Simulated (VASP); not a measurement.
All values below come from LDA (Ceperley-Alder, Perdew-Zunger), VASP's LDA PAW potentials (set 64) (plane waves; VASP).

VASP ran on this input.

INCAR:
```
SYSTEM = CdTe
PREC = Accurate
ENCUT = 500
EDIFF = 1E-6
NELM = 100
ALGO = Normal
LREAL = .FALSE.
LASPH = .TRUE.
ISMEAR = 0
SIGMA = 0.05
LMAXMIX = 4
LWAVE = .FALSE.
LCHARG = .FALSE.
IBRION = 2
ISIF = 3
NSW = 30
EDIFFG = -0.01
LATTICE_CONSTRAINTS = .FALSE. .FALSE. .TRUE.
```

File KPOINTS:
```
Automatic mesh
0
Gamma
4 5 5
0 0 0
```

File POSCAR:
```
CdTe
1
    6.5266824466     0.0000000000     0.0000000000
    0.0000000000     4.5334783279     0.0000000000
    0.0000000000     0.0000000000     4.4972105013
Cd Te
2 2
Direct
  0.0000000000   0.0000000000   0.0000000000
  0.5000000000   0.5000000000   0.5000000000
  0.2500000000   0.0000000000   0.5000000000
  0.7500000000   0.5000000000   0.0000000000
```

POTCAR, in this order: Cd Te (LDA.64 set). Program: vasp_std.

Output of the run:

File OSZICAR:
```
       N       E                     dE             d eps       ncg     rms          rms(c)
DAV:   1     0.225015472030E+03    0.22502E+03   -0.16017E+04  1188   0.138E+03
DAV:   2    -0.123036986079E+01   -0.22625E+03   -0.22161E+03  1326   0.330E+02
DAV:   3    -0.124262458312E+02   -0.11196E+02   -0.11080E+02  1404   0.757E+01
DAV:   4    -0.125704468695E+02   -0.14420E+00   -0.14416E+00  1534   0.753E+00
DAV:   5    -0.125720290811E+02   -0.15822E-02   -0.15821E-02  1418   0.780E-01    0.864E+00
DAV:   6    -0.121285448939E+02    0.44348E+00   -0.10586E+00  1324   0.113E+01    0.675E+00
DAV:   7    -0.120887701060E+02    0.39775E-01   -0.36166E-01  1254   0.338E+00    0.223E+00
DAV:   8    -0.120838629695E+02    0.49071E-02   -0.35979E-02  1314   0.222E+00    0.792E-01
DAV:   9    -0.120834591509E+02    0.40382E-03   -0.37605E-03  1356   0.639E-01    0.222E-01
DAV:  10    -0.120833218109E+02    0.13734E-03   -0.53394E-04  1310   0.227E-01    0.756E-02
DAV:  11    -0.120833198075E+02    0.20033E-05   -0.22297E-04  1296   0.141E-01    0.251E-02
DAV:  12    -0.120833174371E+02    0.23704E-05   -0.22514E-05  1332   0.517E-02    0.160E-02
DAV:  13    -0.120833181279E+02   -0.69081E-06   -0.34943E-06  1276   0.892E-03
   1 F= -.12083318E+02 E0= -.12083318E+02  d E =-.120833E+02
       N       E                     dE             d eps       ncg     rms          rms(c)
DAV:   1    -0.120875752387E+02   -0.42578E-02   -0.25861E-01  1224   0.403E+00    0.472E-01
DAV:   2    -0.120845431422E+02    0.30321E-02   -0.10967E-02  1326   0.123E+00    0.163E-01
DAV:   3    -0.120840451061E+02    0.49804E-03   -0.99527E-04  1290   0.262E-01    0.127E-01
DAV:   4    -0.120839041912E+02    0.14091E-03   -0.23186E-04  1266   0.122E-01    0.203E-02
DAV:   5    -0.120838986430E+02    0.55481E-05   -0.41043E-05  1356   0.695E-02    0.191E-02
DAV:   6    -0.120838985312E+02    0.11188E-06   -0.24036E-06   934   0.133E-02
   2 F= -.12083899E+02 E0= -.12083899E+02  d E =-.580403E-03
```

File OUTCAR:
```
------------------------ aborting loop because EDIFF is reached ----------------------------------------
  FORCE on cell =-STRESS in cart. coord.  units (eV):
  Direction    XX          YY          ZZ          XY          YZ          ZX
  --------------------------------------------------------------------------------------
  Total       -0.5683380     -0.2708030     -0.0290936      0.0000000      0.0000000      0.0000000
  in kB       -6.8238952     -3.2514658     -0.3493201      0.0000000      0.0000000      0.0000000
  external PRESSURE =      -3.4748937 kB  Pullay stress =       0.0000000 kB
  volume of cell :      133.44
      direct lattice vectors                 reciprocal lattice vectors
     6.526682447  0.000000000  0.000000000     0.153217199  0.000000000  0.000000000
     0.000000000  4.533478328  0.000000000     0.000000000  0.220581180  0.000000000
     0.000000000  0.000000000  4.509837484     0.000000000  0.000000000  0.221737480
  FREE ENERGIE OF THE ION-ELECTRON SYSTEM (eV)
  ---------------------------------------------------
  free  energy   TOTEN  =       -12.0838985312 eV

  energy  without entropy=      -12.0838985312  energy(sigma->0) =      -12.08389853

 reached required accuracy - stopping structural energy minimisation
```
(Selected blocks of OUTCAR.)

### CONTCAR
```
CdTe
   1.00000000000000
     6.5266824465999997    0.0000000000000000    0.0000000000000000
     0.0000000000000000    4.5334783279000002    0.0000000000000000
     0.0000000000000000    0.0000000000000000    4.5098374835141914
  Cd              Te
     2     2
Direct
     0.9996232665601027    0.0000000000000000    0.0000000000000000
     0.4996232665601027    0.5000000000000000    0.5000000000000000
     0.2503767334398973    0.0000000000000000    0.5000000000000000
     0.7503767334398973    0.5000000000000000    1.0000000000000000
```

The compound is CdTe in the zinc blende structure. This cell is a film held at an in-plane strain of +2 % and +0 %. Symmetry was kept, so distortions that lower it aren't found.
